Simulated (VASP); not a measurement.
VASP runs on GePd (space group Pnma) share one base input (PBEsol GGA, plane waves, VASP's PBE PAW potentials (set 64)) and change the settings named in each case.

**POSCAR**
```
GePd
1
    5.7835700000     0.0000000000     0.0000000000
    0.0000000000     3.5492600000     0.0000000000
    0.0000000000     0.0000000000     6.2961500000
Ge Pd
4 4
Direct
  0.8146000000   0.7500000000   0.5778100000
  0.1854000000   0.2500000000   0.4221900000
  0.6854000000   0.2500000000   0.0778100000
  0.3146000000   0.7500000000   0.9221900000
  0.9962200000   0.7500000000   0.1909900000
  0.0037800000   0.2500000000   0.8090100000
  0.5037800000   0.2500000000   0.6909900000
  0.4962200000   0.7500000000   0.3090100000
```

File KPOINTS:
```
Automatic mesh
0
Gamma
  3 5 3
```

**INCAR**
```
SYSTEM = GePd
PREC = Accurate; ENCUT = 300; LREAL = F
LASPH = T
EDIFF = 1E-6; NELM = 100; ALGO = Normal
LMAXMIX = 4
ISMEAR = 0; SIGMA = 0.272
GGA = PS
ISIF = 2
LWAVE = F; LCHARG = F
```

POTCAR, in this order: Ge_d Pd (PBE.64 set). Program: vasp_std.

Task: The input is changed, and against the base run the pressure falls by 3.46 GPa; the largest force increases by 0.069 eV/Å. What was changed between the two runs?
A) GGA_COMPAT = .FALSE., LNONCOLLINEAR = .TRUE., LSORBIT = .TRUE., MAGMOM = 0.0 0.0 0.0 0.0 0.0 0.0 0.0 0.0 0.0 0.0 0.0 0.0 0.0 0.0 0.0 0.0 0.0 0.0 0.0 0.0 0.0 0.0 0.0 0.0, program vasp_ncl
B) KPOINTS 2×3×2 Γ-centred mesh
C) GGA removed, POTCAR Ge_d Pd (LDA.64 set)

Result: C, GGA removed, POTCAR Ge_d Pd (LDA.64 set)

At this cut-off the stress carries a Pulay error, which pulls relaxed volumes low.

The structure comes from a computed database's GePd entry (Pnma); how it stands against other phases isn't given here. The cell was not relaxed at this level.
